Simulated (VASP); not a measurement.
# Si2Ag (P6/mmm) in VASP: notebook

Runs on Si2Ag. Level: PBE. Tasks: single point.

Everything below comes from runs of VASP 6.6.1. Logs are shortened: lines on timing, memory, paths and dates and some standing lists are left out, and cuts for length are marked.

**1. Starting point**

Symmetry: P6/mmm, No. 191, hexagonal system. The conventional cell has a = 3.518 Å, b = 3.518 Å, c = 3.799 Å, α = 90.00°, β = 90.00°, γ = 120.00°. Around Si (site symmetry -6m2) lie 3 Si at 2.03 Å. Ag (site symmetry 6/mmm) is surrounded by 12 Si at 2.78 Å.

The cell was built by a generator and needn't be a form met in nature.

**2. Single point, PBE**

INCAR

```
SYSTEM = Si2Ag
ALGO = Normal
EDIFF = 1E-7
ENCUT = 520
GGA = PE
ISIF = 2
ISMEAR = -1
LASPH = .True.
LCHARG = .False.
LREAL = .False.
LWAVE = .False.
NBANDS = 16
NELM = 100
PREC = Accurate
SIGMA = 0.1
```

KPOINTS

```
k-points
0
Gamma
  6 6 5
  0 0 0
```

POSCAR

```
Si2Ag
1.0
    3.5175980000      0.0000000000      0.0000000000
   -1.7587990000      3.0463340000      0.0000000000
    0.0000000000      0.0000000000      3.7990060000
Si Ag
2 1
Direct
    0.3333000000      0.6667000000      0.5000000000
    0.6666000000      0.3333000000      0.5000000000
    0.0000000000      0.0000000000      0.0000000000
```

Potentials or basis: VASP PAW PBE potentials, release 64 (Si, Ag).

Launch:

```sh
$ cat potpaw_PBE.64/Si/POTCAR potpaw_PBE.64/Ag/POTCAR > POTCAR
$ mpirun -np 1 vasp_std > vasp.out
```

OUTCAR:

```text
SYSTEM = Si2Ag
   EDIFF = 1E-7
   ENCUT = 520
   GGA = PE
   ISIF = 2
   ISMEAR = -1
   LASPH = .True.
   LREAL = .False.
   NELM = 100
   PREC = Accurate

 ion  position               nearest neighbor table
   1  0.333  0.667  0.500-   2 2.03   2 2.03   2 2.03   3 2.78   3 2.78   3 2.78   3 2.78   3 2.78
                             3 2.78
   2  0.667  0.333  0.500-   1 2.03   1 2.03   1 2.03   3 2.78   3 2.78   3 2.78   3 2.78   3 2.78
                             3 2.78
   3  0.000  0.000  0.000-   2 2.78   2 2.78   1 2.78   1 2.78   2 2.78   2 2.78   1 2.78   1 2.78
                             2 2.78   2 2.78   1 2.78   1 2.78

  LATTYP: Found a hexagonal cell.
 ALAT       =     3.5175980000
 C/A-ratio  =     1.0800000455

  Lattice vectors:

 A1 = (   3.5175980000,   0.0000000000,   0.0000000000)
 A2 = (  -1.7587990000,   3.0463340000,   0.0000000000)
 A3 = (   0.0000000000,   0.0000000000,   3.7990060000)

Analysis of symmetry for initial positions (statically):
=====================================================================
 Subroutine PRICEL returns:
 Original cell was already a primitive cell.

 Routine SETGRP: Setting up the symmetry group for a
 hexagonal supercell.

 Subroutine GETGRP returns: Found  4 space group operations
 (whereof  4 operations were pure point group operations)
 out of a pool of 24 trial point group operations.

The static configuration has the point symmetry C_2v.

Analysis of symmetry for dynamics (positions and initial velocities):
=====================================================================
 Subroutine PRICEL returns:
 Original cell was already a primitive cell.

 Routine SETGRP: Setting up the symmetry group for a
 hexagonal supercell.

 Subroutine GETGRP returns: Found  4 space group operations
 (whereof  4 operations were pure point group operations)
 out of a pool of 24 trial point group operations.

The dynamic configuration has the point symmetry C_2v.

 Subroutine INISYM returns: Found  4 space group operations
 (whereof  4 operations are pure point group operations),
 and found     1 'primitive' translations

----------------------------------------------------------------------------------------

                                     Primitive cell

  volume of cell :      40.7093

  direct lattice vectors                    reciprocal lattice vectors
     3.517598000  0.000000000  0.000000000     0.284284901  0.164131707  0.000000000
    -1.758799000  3.046334000  0.000000000     0.000000000  0.328263414  0.000000000
     0.000000000  0.000000000  3.799006000     0.000000000  0.000000000  0.263226749

  length of vectors
     3.517598000  3.517602132  3.799006000     0.328263800  0.328263414  0.263226749

  position of ions in fractional coordinates (direct lattice)
     0.333300000  0.666700000  0.500000000
     0.666600000  0.333300000  0.500000000
     0.000000000  0.000000000  0.000000000

  ion indices of the primitive-cell ions
   primitive index   ion index
                 1           1
                 2           2
                 3           3

----------------------------------------------------------------------------------------

 KPOINTS: k-points

Automatic generation of k-mesh.
 Grid dimensions read from file:
 generate k-points for:    6    6    5

 Generating k-lattice:

  Cartesian coordinates                     Fractional coordinates (reciprocal lattice)
     0.047380817  0.027355285  0.000000000     0.166666667  0.000000000  0.000000000
     0.000000000  0.054710569  0.000000000     0.000000000  0.166666667  0.000000000
     0.000000000  0.000000000  0.052645350     0.000000000  0.000000000  0.200000000

  Length of vectors
     0.054710633  0.054710569  0.052645350

  Shift w.r.t. Gamma in fractional coordinates (k-lattice)
     0.000000000  0.000000000  0.000000000

 Subroutine IBZKPT returns following result:
 ===========================================

 Found     39 irreducible k-points:

 Following reciprocal coordinates:
            Coordinates               Weight
  0.000000  0.000000  0.000000      1.000000
  0.166667  0.000000  0.000000      4.000000
  0.000000  0.166667  0.000000      2.000000
  0.333333  0.000000  0.000000      4.000000
  0.000000  0.333333  0.000000      2.000000
  0.500000  0.000000  0.000000      2.000000
[... 16 lines left out ...]
  0.333333  0.166667  0.200000      8.000000
 -0.166667  0.500000  0.200000      8.000000
 [... further k-points ...]
   k-points           NKPTS =     39   k-points in BZ     NKDIM =     39   number of bands    NBANDS=     16
   number of dos      NEDOS =    301   number of ions     NIONS =      3
   total plane-waves  NPLWV =  21952
   dimension x,y,z NGX =    28 NGY =   28 NGZ =   28
   dimension x,y,z NGXF=    56 NGYF=   56 NGZF=   56
   ions per type =               2   1
   NGX,Y,Z   is equivalent  to a cutoff of  13.23, 13.23, 12.25 a.u.
   NGXF,Y,Z  is equivalent  to a cutoff of  26.47, 26.47, 24.51 a.u.
 SYSTEM =  Si2Ag
   PREC   = accura    normal or accurate (medium, high low for compatibility)
   ISTART =      0    job   : 0-new  1-cont  2-samecut
   ICHARG =      2    charge: 1-file 2-atom 10-const
   ISPIN  =      1    spin polarized calculation?
   LNONCOLLINEAR =      F non collinear calculations
   LSORBIT =      F    spin-orbit coupling
   LASPH  =      T    aspherical Exc in radial PAW
   ENCUT  =  520.0 eV  38.22 Ry    6.18 a.u.   6.54  6.54  7.06*2*pi/ulx,y,z
   NELM   =    100;   NELMIN=  2; NELMDL= -5     # of ELM steps
   EDIFF  = 0.1E-06   stopping-criterion for ELM
   LREAL  =      F    real-space projection
   EDIFFG = 0.1E-05   stopping-criterion for IOM
   NSW    =      0    number of steps for IOM
   IBRION =     -1    ionic relax: 0-MD 1-quasi-New 2-CG
   NFREE  =      0    steps in history (QN), initial steepest desc. (CG)
   ISIF   =      2    stress and relaxation
   ISYM   =      2    0-nonsym 1-usesym 2-fastsym
   POTIM  = 0.5000    time-step for ionic-motion
   TEBEG  =    0.0;   TEEND  =   0.0 temperature during run
   PSTRESS=    0.0 pullay stress
   NELECT =      19.0000    total number of electrons
   NUPDOWN=      -1.0000    fix difference up-down
   EMIN   =  10.00;   EMAX   =-10.00  energy-range for DOS
   EFERMI =   0.00;   METHOD = LEGACY
   ISMEAR =    -1;   SIGMA  =   0.10  broadening in eV -4-tet -1-fermi 0-gaus
   EFERMI_NEDOS =   21; number of points for ismear=-14 and -15
   IALGO  =     38    algorithm
   IMIX   =      4    mixing-type and parameters
     AMIX     =   0.40;   BMIX     =  1.00
     AMIX_MAG =   1.60;   BMIX_MAG =  1.00
  volume/ion in A,a.u.               =      13.57        91.57
  Fermi-wavevector in a.u.,A,eV,Ry     =   1.269876  2.399718 21.940567  1.612586
  Thomas-Fermi vector in A             =   2.402894
   LORBIT       =      0    0 simple, 1 ext, 2 COOP (PROOUT), +10 PAW based schemes
   GGA     = PE    functional components
   LHFCALC =     F    Hartree Fock is set to
   AEXX    =    0.0000 exact exchange contribution
   IVDW    =     0    specifies the selected vdW correction
   LEPSILON=     F    determine dielectric tensor
   LRPA    =     F    only Hartree local field effects (RPA)
 non-spin polarized calculation
  energy-cutoff  :      520.00
  volume of cell :       40.71
 maximum number of plane-waves:      1119
 NGX is ok and might be reduce to    28
   NGX = 13   NGY = 13   NGZ = 15

 number of electron      18.9999996 magnetization

 Free energy of the ion-electron system (eV)
  ---------------------------------------------------
  ext. energy  EPLUGINS =         0.00000000
  ---------------------------------------------------
  free energy    TOTEN  =        -9.87332488 eV

  energy without entropy =       -9.83010473  energy(sigma->0) =       -9.85171480

 E-fermi :  11.5814     XC(G=0): -11.9869

 val. band max:       11.4958507965   @ k =   0.5000   0.0000   0.0000
 cond. band min:      11.6750569774   @ k =  -0.1667   0.5000   0.2000
 fundamental gap:      0.1792061809
 Fermi energy:        11.5813932727

 k-point     1 :       0.0000    0.0000    0.0000
  band No.  band energies     occupation
      1      -3.2938      2.00000
      2       4.9769      2.00000
      3       5.2562      2.00000
      4       5.2564      2.00000
      5       5.9360      2.00000
      6       5.9361      2.00000
[... 8 lines left out ...]
     15      19.9806      0.00000
     16      19.9821      0.00000

 k-point     2 :       0.1667    0.0000    0.0000
  band No.  band energies     occupation
      1      -2.8656      2.00000
      2       4.7389      2.00000
      3       5.0642      2.00000
      4       5.3576      2.00000
      5       5.4274      2.00000
      6       5.8809      2.00000
[... 8 lines left out ...]
     15      19.9605      0.00000
     16      21.3017      0.00000

 k-point     3 :       0.0000    0.1667    0.0000
  band No.  band energies     occupation
      1      -2.8656      2.00000
      2       4.7387      2.00000
      3       5.0642      2.00000
      4       5.3578      2.00000
      5       5.4276      2.00000
      6       5.8808      2.00000
[... 8 lines left out ...]
     15      19.9615      0.00000
     16      21.3020      0.00000

 k-point     4 :       0.3333    0.0000    0.0000
  band No.  band energies     occupation
      1      -1.6154      2.00000
      2       2.8859      2.00000
      3       4.8223      2.00000
      4       4.9916      2.00000
      5       5.7731      2.00000
      6       5.8894      2.00000
[... 8 lines left out ...]
     15      19.9239      0.00000
     16      20.7788      0.00000

 k-point     5 :       0.0000    0.3333    0.0000
  band No.  band energies     occupation
      1      -1.6154      2.00000
      2       2.8855      2.00000
      3       4.8225      2.00000
      4       4.9917      2.00000
      5       5.7730      2.00000
      6       5.8896      2.00000
[... 8 lines left out ...]
     15      19.9247      0.00000
     16      20.7796      0.00000

 k-point     6 :       0.5000    0.0000    0.0000
  band No.  band energies     occupation
      1       0.0328      2.00000
      2       0.7967      2.00000
      3       4.6438      2.00000
      4       4.8480      2.00000
      5       5.7204      2.00000
      6       6.4230      2.00000
[... 8 lines left out ...]
     15      19.9073      0.00000
     16      20.2246      0.00000
[... 267 lines left out ...]
 k-point    21 :       0.1667    0.1667    0.2000
  band No.  band energies     occupation
      1      -1.8050      2.00000
      2       3.8899      2.00000
      3       4.4320      2.00000
      4       5.0266      2.00000
      5       5.4810      2.00000
      6       5.9461      2.00000
[... 8 lines left out ...]
     15      19.0325      0.00000
     16      22.1518      0.00000

 k-point    22 :      -0.3333    0.1667    0.2000
  band No.  band energies     occupation
      1      -1.8050      2.00000
      2       3.8903      2.00000
      3       4.4317      2.00000
      4       5.0265      2.00000
      5       5.4811      2.00000
      6       5.9460      2.00000
[... 8 lines left out ...]
     15      19.0333      0.00000
     16      22.1519      0.00000

 k-point    23 :       0.3333    0.1667    0.2000
  band No.  band energies     occupation
      1      -0.3198      2.00000
      2       1.9991      2.00000
      3       4.1233      2.00000
      4       5.0107      2.00000
      5       5.2072      2.00000
      6       6.3449      2.00000
[... 8 lines left out ...]
     15      19.3292      0.00000
     16      22.3998      0.00000

 k-point    24 :      -0.1667    0.5000    0.2000
  band No.  band energies     occupation
      1      -0.3196      2.00000
      2       1.9987      2.00000
      3       4.1235      2.00000
      4       5.0108      2.00000
      5       5.2072      2.00000
      6       6.3449      2.00000
[... 8 lines left out ...]
     15      19.3289      0.00000
     16      22.4006      0.00000

 [... further k-points ...]

------------------------ aborting loop because EDIFF is reached ----------------------------------------

  FORCE on cell =-STRESS in cart. coord.  units (eV):
  Direction    XX          YY          ZZ          XY          YZ          ZX
  --------------------------------------------------------------------------------------
  -------------------------------------------------------------------------------------
  Total       18.8190183     18.8349536      6.8776940      0.0000000      0.0000000      0.0000000
  in kB      740.6513934    741.2785519    270.6822197      0.0000000      0.0000000      0.0000000
  external PRESSURE =     584.2040550 kB  Pullay stress =       0.0000000 kB

 VOLUME and BASIS-vectors are now :
 -----------------------------------------------------------------------------
  energy-cutoff  :      520.00
  volume of cell :       40.71
      direct lattice vectors                 reciprocal lattice vectors
     3.517598000  0.000000000  0.000000000     0.284284901  0.164131707  0.000000000
    -1.758799000  3.046334000  0.000000000     0.000000000  0.328263414  0.000000000
     0.000000000  0.000000000  3.799006000     0.000000000  0.000000000  0.263226749

 POSITION                                       TOTAL-FORCE (eV/Angst)
 -----------------------------------------------------------------------------------
     -0.00018      2.03099      1.89950         0.000143     -0.007060      0.000000
      1.75862      1.01534      1.89950         0.000143      0.007060      0.000000
      0.00000      0.00000      0.00000        -0.000285      0.000000      0.000000
 -----------------------------------------------------------------------------------
    total drift:                                0.000001     -0.000000     -0.000000

  FREE ENERGIE OF THE ION-ELECTRON SYSTEM (eV)
  ---------------------------------------------------
  free  energy   TOTEN  =        -9.8733248751 eV

  energy  without entropy=       -9.8301047332  energy(sigma->0) =       -9.85171480
```

It took 23 s on 1 thread of Intel Xeon Platinum 8375C at 2.90GHz (Ice Lake), shared host; peak memory 0.17 GiB.

Results:

```
Free energy            : -9.8733 eV
Pressure               : 58.4 GPa
Largest force          : 0.007 eV/Å
Band gap on the k mesh : none (metal or under the smearing width)
```

Forces in eV/Å, atoms in the order of the input:
```
Si   0.000 -0.007  0.000
Si   0.000  0.007  0.000
Ag   0.000  0.000  0.000
```

Stress tensor (GPa, compression positive):
```
74.07  0.00  0.00
 0.00 74.13  0.00
 0.00  0.00 27.07
```

Levels at points of the mesh, in eV from the Fermi level:
```tsv
k point	band 6	band 7	band 8	band 9	band 10	band 11	band 12	band 13
(0.00, 0.00, 0.00)	-5.65	-4.47	-1.66	-1.66	0.14	0.78	0.78	2.30
(0.50, 0.00, 0.00)	-5.16	-4.80	-4.70	-0.14	-0.09	1.09	2.00	4.74
(0.00, 0.50, 0.00)	-5.16	-4.80	-4.70	-0.14	-0.09	1.09	2.00	4.74
```

Caveat: the pressure on the cell as given is tens of GPa.

**3. Single point, PBE**

INCAR

```
SYSTEM = Si2Ag
  PREC = Accurate
  ENCUT = 520
  EDIFF = 1E-6
  ISMEAR = -1
  SIGMA = 0.1
  LREAL = .FALSE.
  LASPH = .TRUE.
  NELM = 60
  ALGO = Fast
  ISIF = 2
  LWAVE = .FALSE.
  LCHARG = .TRUE.
  GGA = PE
  LELF = .TRUE.
  LVHAR = .TRUE.
  NBANDS = 16
```

KPOINTS

```
Automatic mesh
0
G
  6 6 5
  0 0 0
```

POSCAR is that of step 2.

Potentials or basis: VASP PAW PBE potentials, release 64 (Si, Ag).

Launch:

```sh
$ cat potpaw_PBE.64/Si/POTCAR potpaw_PBE.64/Ag/POTCAR > POTCAR
$ mpirun -np 1 vasp_std > vasp.out
```

Run time: 22 s. Hardware: 1 thread of Intel Xeon Platinum 8375C at 2.90GHz (Ice Lake), shared host; peak memory 0.16 GiB.

Results (log left out):

- Free energy: -9.8733 eV
- Pressure: 58.4 GPa
- Largest force: 0.007 eV/Å
- Band gap on the k mesh: none (metal or under the smearing width)

Forces in eV/Å, atoms in the order of the input:
```
Si   0.000 -0.007  0.000
Si   0.000  0.007  0.000
Ag   0.000  0.000  0.000
```

Stress tensor (GPa, compression positive):
```
74.06  0.00  0.00
 0.00 74.12  0.00
 0.00  0.00 27.06
```

Levels at points of the mesh, in eV from the Fermi level:
```
           k point  band 7  band 8  band 9  band 10  band 11  band 12
(0.00, 0.00, 0.00)   -4.47   -1.66   -1.66     0.14     0.78     0.78
(0.50, 0.00, 0.00)   -4.80   -4.70   -0.14    -0.09     1.09     2.00
(0.00, 0.50, 0.00)   -4.80   -4.70   -0.14    -0.09     1.09     2.00
```

Caveat: the pressure on the cell as given is tens of GPa.

**4. Single point, PBE**

INCAR

```
SYSTEM = Si2Ag
PREC = Accurate
ENCUT = 520
EDIFF = 1E-7
ISMEAR = -1
SIGMA = 0.001
LREAL = .False.
LASPH = .True.
NELM = 80
ALGO = Normal
ISIF = 2
LWAVE = .False.
LCHARG = .False.
GGA = PE
NBANDS = 16
```

KPOINTS

```
Automatic mesh
0
Gamma
  6 6 5
  0 0 0
```

POSCAR is that of step 3.

Launch:

```sh
$ cat potpaw_PBE.64/Si/POTCAR potpaw_PBE.64/Ag/POTCAR > POTCAR
$ mpirun -np 1 vasp_std > vasp.out
```

Run time: 23 s. Hardware: 1 thread of Intel Xeon Platinum 8375C at 2.90GHz (Ice Lake), shared host; peak memory 0.17 GiB.

The run converged. Its results:

```
Free energy            : -9.8517 eV
Pressure               : 58.6 GPa
Largest force          : 0.007 eV/Å
Band gap on the k mesh : none (metal or under the smearing width)
```

Forces in eV/Å, atoms in the order of the input:
```
Si   0.000 -0.007  0.000
Si   0.000  0.007  0.000
Ag   0.000  0.000  0.000
```

Stress tensor (GPa, compression positive):
```
74.15  0.00  0.00
 0.00 74.23  0.00
 0.00  0.00 27.41
```

Levels at points of the mesh, in eV from the Fermi level:
| k point | band 6 | band 7 | band 8 | band 9 | band 10 | band 11 | band 12 | band 13 |
| --- | --- | --- | --- | --- | --- | --- | --- | --- |
| (0.00, 0.00, 0.00) | -5.58 | -4.39 | -1.58 | -1.57 | 0.21 | 0.87 | 0.88 | 2.37 |
| (0.50, 0.00, 0.00) | -5.10 | -4.71 | -4.63 | -0.06 | -0.01 | 1.16 | 2.07 | 4.82 |
| (0.00, 0.50, 0.00) | -5.10 | -4.71 | -4.63 | -0.06 | -0.01 | 1.16 | 2.07 | 4.82 |

Caveat: the pressure on the cell as given is tens of GPa.
